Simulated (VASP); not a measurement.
# Gap, carriers and strain in PbC (F-43m), part 3 of 3

Aim: the gap of PbC, the masses at its band edges and their response to strain. The cell is generated by rule, not measured, and may not be a known phase.

VASP 6.6.1, plane waves and PAW; the level of theory is named at each step.

Still holding for the runs below: The k-mesh is coarse for a metal.

So far. Step 3 (Bands on a dense mesh): At 2.1 GPa the cell is away from the equilibrium volume of this level: left free, it would expand.

The structure was built from a prototype and need not be the compound's stable phase.

## Step 6: Bands with HSE06

This step: HSE06; plane waves and PAW (Pb_d, C); invented cell (VASP 6.6.1).

A quarter of screened exact exchange corrects much of the semilocal gap error; its cost forces a coarser mesh.

File INCAR:

```
SYSTEM = PbC
PREC = Accurate
ENCUT = 520
EDIFF = 1E-06
NELM = 100
ISMEAR = 0
SIGMA = 0.02
LREAL = .FALSE.
ALGO = Normal
LHFCALC = .TRUE.
AEXX = 0.25
GGA = PE
HFSCREEN = 0.2
LASPH = .TRUE.
NBANDS = 15
PRECFOCK = Fast
LORBIT = 11
LWAVE = .FALSE.
LCHARG = .FALSE.
KPAR = 4
ISIF = 2
```

File POSCAR:

```
PbC
1.0
    0.0000000000      2.5980800000      2.5980800000
    2.5980800000      0.0000000000      2.5980800000
    2.5980800000      2.5980800000      0.0000000000
Pb C
1 1
Direct
    0.0000000000      0.0000000000      0.0000000000
    0.2500000000      0.2500000000      0.2500000000
```

File KPOINTS:

```
Automatic mesh
0
Gamma
6 6 6
0 0 0
```

File KPOINTS_OPT:

```
Line mode
8
Line-mode
Reciprocal
  0.00000000   0.00000000   0.00000000 GAMMA
  0.50000000   0.00000000   0.50000000 X

  0.50000000   0.00000000   0.50000000 X
  0.50000000   0.25000000   0.75000000 W

  0.50000000   0.25000000   0.75000000 W
  0.37500000   0.37500000   0.75000000 K

  0.37500000   0.37500000   0.75000000 K
  0.00000000   0.00000000   0.00000000 GAMMA

  0.00000000   0.00000000   0.00000000 GAMMA
  0.50000000   0.50000000   0.50000000 L

  0.50000000   0.50000000   0.50000000 L
  0.62500000   0.25000000   0.62500000 U

  0.62500000   0.25000000   0.62500000 U
  0.50000000   0.25000000   0.75000000 W

  0.50000000   0.25000000   0.75000000 W
  0.50000000   0.50000000   0.50000000 L

  0.50000000   0.50000000   0.50000000 L
  0.37500000   0.37500000   0.75000000 K

  0.62500000   0.25000000   0.62500000 U
  0.50000000   0.00000000   0.50000000 X
```

PAW data sets: Pb_d and C (LDA family, release 64).

The run starts from files that an earlier step left in the folder.

Started as:

```console
mpirun -np 4 vasp_std
```

Output:

```text
[banner, memory and clock lines left out]
running    4 mpi-ranks, on    1 nodes
 distrk:  each k-point on    1 cores,    4 groups
 distr:  one band on    1 cores,    1 groups

 POSCAR found type information on POSCAR PbC
 POSCAR found :  2 types and       2 ions
 [... a notice as in an earlier step ...]

 LDA part: xc-table for (Slater+PW92), standard interpolation
 found WAVECAR, reading the header
 POSCAR, INCAR and KPOINTS ok, starting setup
 FFT: planning ... GRIDC
 FFT: planning ... GRID_SOFT
 FFT: planning ... GRID
 reading WAVECAR
 the WAVECAR file was read successfully
 initial charge from wavefunction
 entering main loop
       N       E                     dE             d eps       ncg     rms          rms(c)
DAV:   1    -0.116803900740E+02   -0.11680E+02   -0.43994E-01   585   0.938E+00    0.625E-01
DAV:   2    -0.116841125394E+02   -0.37225E-02   -0.23633E-02   543   0.140E+00    0.366E-01
DAV:   3    -0.116839185391E+02    0.19400E-03   -0.24869E-03   613   0.566E-01    0.204E-01
DAV:   4    -0.116837308111E+02    0.18773E-03   -0.23976E-04   564   0.147E-01    0.112E-01
DAV:   5    -0.116836749331E+02    0.55878E-04   -0.73499E-05   641   0.785E-02    0.636E-02
DAV:   6    -0.116836676826E+02    0.72504E-05   -0.20034E-05   616   0.425E-02    0.360E-02
DAV:   7    -0.116836651553E+02    0.25274E-05   -0.35534E-06   566   0.213E-02    0.205E-02
DAV:   8    -0.116836656980E+02   -0.54277E-06   -0.14775E-06   465   0.105E-02
   1 F= -.11683666E+02 E0= -.11683594E+02  d E =-.142830E-03
 Start KPOINTS_OPT (optional k-point list driver)
k-point batch [1-16\80]
       N       E                     dE             ncg
DAV:   1     0.106239902923E+04   -0.77913E+04      487
DAV:   2    -0.151692202485E+04   -0.25793E+04      529
DAV:   3    -0.168347571009E+04   -0.16655E+03      571
DAV:   4    -0.168853066807E+04   -0.50550E+01      627
DAV:   5    -0.168868415479E+04   -0.15349E+00      716
DAV:   6    -0.168869090040E+04   -0.67456E-02      740
DAV:   7    -0.168869105829E+04   -0.15789E-03      732
DAV:   8    -0.168869106305E+04   -0.47660E-05      557
DAV:   9    -0.168869106320E+04   -0.14540E-06      541
[...]
k-point batch [65-80\80]
       N       E                     dE             ncg
DAV:   1     0.977638627089E+03   -0.10573E+05      480
DAV:   2    -0.156820113356E+04   -0.25458E+04      543
DAV:   3    -0.173815483461E+04   -0.16995E+03      564
DAV:   4    -0.174284230975E+04   -0.46875E+01      649
DAV:   5    -0.174299918112E+04   -0.15687E+00      745
DAV:   6    -0.174300592612E+04   -0.67450E-02      776
DAV:   7    -0.174300604713E+04   -0.12100E-03      745
DAV:   8    -0.174300604822E+04   -0.10979E-05      577
DAV:   9    -0.174300604833E+04   -0.10303E-06      562
```

Run time: 12 min. Hardware: 4 MPI ranks of AMD EPYC 9R45, shared host; peak memory 1.2 GiB; 49 min of CPU time.

Parts of OUTCAR (step 6):

```text
   k-points           NKPTS =     16   k-points in BZ     NKDIM =    216   number of bands    NBANDS=     15

   NELECT =      18.0000    total number of electrons

  exchange ACFDT corr.  =         0.00000000  see jH, gK, PRB 81, 115126

 E-fermi :   7.3040

 k-point     1 :       0.0000    0.0000    0.0000
  band No.  band energies     occupation
    ...
      6      -8.6099      2.00000
      7       6.8207      2.00000
      8       7.2978      1.34183
      9       7.2979      1.33241
     10       7.2981      1.32576
     11      13.8466      0.00000
     12      13.8466      0.00000
     13      13.8466      0.00000
     14      17.9167      0.00000
     15      21.0622      0.00000

  Total        0.8031642      0.8031642      0.8031642      0.0000000      0.0000000     -0.0000000
  in kB       36.6882802     36.6882802     36.6882802      0.0000000      0.0000000     -0.0000000
  external PRESSURE =      36.6882802 kB  Pullay stress =       0.0000000 kB

 POSITION                                       TOTAL-FORCE (eV/Angst)
 -----------------------------------------------------------------------------------
      0.00000      0.00000      0.00000        -0.000000      0.000000      0.000000
      1.29904      1.29904      1.29904         0.000000     -0.000000     -0.000000
 -----------------------------------------------------------------------------------
    total drift:                               -0.000157      0.000208     -0.000033

  FREE ENERGIE OF THE ION-ELECTRON SYSTEM (eV)
  ---------------------------------------------------
  free  energy   TOTEN  =       -11.6836656980 eV

  energy  without entropy=      -11.6835228684  energy(sigma->0) =      -11.68359428

[... 7 parts as in an earlier step ...]

[... 9 further parts left out ...]
```

This step gave:

| Quantity | Value |
| --- | --- |
| SCF cycles | 8 |
| free energy (TOTEN) | -11.68 eV |
| energy at zero smearing | -11.68 eV |
| Fermi energy | 7.304 eV |
| pressure | 3.669 GPa |

The electronic bands at the labelled points (eV, zero at the Fermi level; # counts the bands kept):

```csv
point,#1,#2,#3,#4,#5,#6,#7
Γ,-0.48,-0.01,-0.01,-0.01,6.54,6.54,6.54
0.57 of the way,-5.58,-2.41,-2.41,2.86,3.44,8.87,9.25
X,-9.39,-3.51,-3.51,2.07,3.25,9.43,11.23
0.57 of the way,-9.34,-4.19,-3.94,3.58,4.25,9.05,9.13
W,-9.30,-4.56,-4.19,4.96,5.10,7.27,8.85
0.43 of the way,-9.20,-4.77,-3.65,4.14,5.08,7.92,9.13
K,-9.14,-4.95,-2.91,3.05,5.06,9.00,9.83
0.43 of the way,-6.28,-3.54,-1.12,3.16,5.92,6.53,7.85
Γ,-0.48,-0.01,-0.01,-0.01,6.54,6.54,6.54
0.57 of the way,-5.81,-0.97,-0.97,1.53,6.23,7.40,7.40
L,-8.95,-1.47,-1.47,1.40,7.15,7.40,7.40
0.43 of the way,-8.79,-3.32,-1.92,2.88,5.68,7.93,8.13
U,-9.14,-4.95,-2.91,3.05,5.06,9.00,9.83
0.43 of the way,-9.17,-4.85,-3.38,3.73,5.07,8.29,9.27
W,-9.30,-4.56,-4.19,4.96,5.10,7.27,8.85
0.57 of the way,-8.75,-3.62,-2.17,3.27,5.51,7.50,8.71
L,-8.95,-1.47,-1.47,1.40,7.15,7.40,7.40
0.43 of the way,-8.79,-3.32,-1.92,2.88,5.68,7.93,8.13
K,-9.14,-4.95,-2.91,3.05,5.06,9.00,9.83
jump to U,-9.14,-4.95,-2.91,3.05,5.06,9.00,9.83
0.57 of the way,-9.37,-3.99,-3.39,2.44,3.65,9.35,10.86
X,-9.39,-3.51,-3.51,2.07,3.25,9.43,11.23
```

Of the projections kept (Pb, C), the largest for each band there; the rest of the weight can lie on other orbitals:

```
point       #1       #2       #3       #4       #5       #6       #7
    Γ   C 0.59   C 0.73   C 0.73   C 0.73  Pb 0.98  Pb 0.98  Pb 0.98
    X  Pb 0.86   C 0.52   C 0.52  Pb 0.72  Pb 0.64   C 0.86   C 0.52
    W  Pb 0.86  Pb 0.57  Pb 0.52   C 0.61   C 0.63  Pb 0.73   C 0.57
    K  Pb 0.80  Pb 0.57   C 0.54  Pb 0.67   C 0.63   C 0.77  Pb 0.59
    Γ   C 0.59   C 0.73   C 0.73   C 0.73  Pb 0.98  Pb 0.98  Pb 0.98
    L  Pb 0.69   C 0.61   C 0.61  Pb 0.59   C 0.79  Pb 0.87  Pb 0.87
```

The electronic bands as a text plot (rows in eV, shown from -8.0 to 6.5 only):

```
    6.2 |*                  **  ****  *    *          *
    5.6 | *               ******    **      **       *    ***
    5.0 |  *         *****                    *******        **
    4.4 |           *  *                         *  *
    3.8 |   *      **      *                    *              *
    3.2 |    *******    *** **               ***     *     **** *
    2.6 |   ****              *             *         *   *    *
    2.0 |  *    ***            *           *           *        *
    1.4 |                           *******             **
    0.8 | *                     ** *
    0.2 |*                      ****
   -0.4 |**                   ***** **
   -1.0 |  *                ** *      **
   -1.6 | * *              *    ** *    *****         *****
   -2.2 |    **           *   *            * *       *     **
   -2.8 |  *   *        **          *         **      *      **
   -3.5 |       ***    *    ** *            *   *   **    *    **
   -4.1 |   *      ****              *           ***       *   *
   -4.7 |            ***** *  *              ********       ***
   -5.3 |                 *
   -5.9 |    **                       *
   -6.5 |                   **
   -7.1 |      *                       *
   -7.7 |                  *
         Γ       X    W  K        Γ      L     U  W     L   K|U X
```

Of the bands kept, 1 crosses the Fermi level on this path.

## Step 7: Outcome

- gap, LDA: none
- gap with spin-orbit coupling: none
- gap, HSE06 without spin-orbit coupling: none

**Reading.** At this level the bands overlap or touch. Masses were not obtained, since there is no gap at this level. The strain response was not obtained, since there is no gap at this level.

[Lines on the potential files, build, host, timing and source positions are cut from VASP's logs without a mark.]

[Logs are printed without paths, hosts, clocks, repeated set-up lines and the standing remarks that a program may print on its own settings, such as how far it seeks lower states.]

[Hosts, paths, dates, database ids (printed as entryN), source tags and the programs' standing remarks are cut or masked in the printed files.]

[In band tables of VASP the shares of atoms and orbitals are scaled to a sum of 1 inside the atoms' spheres.]
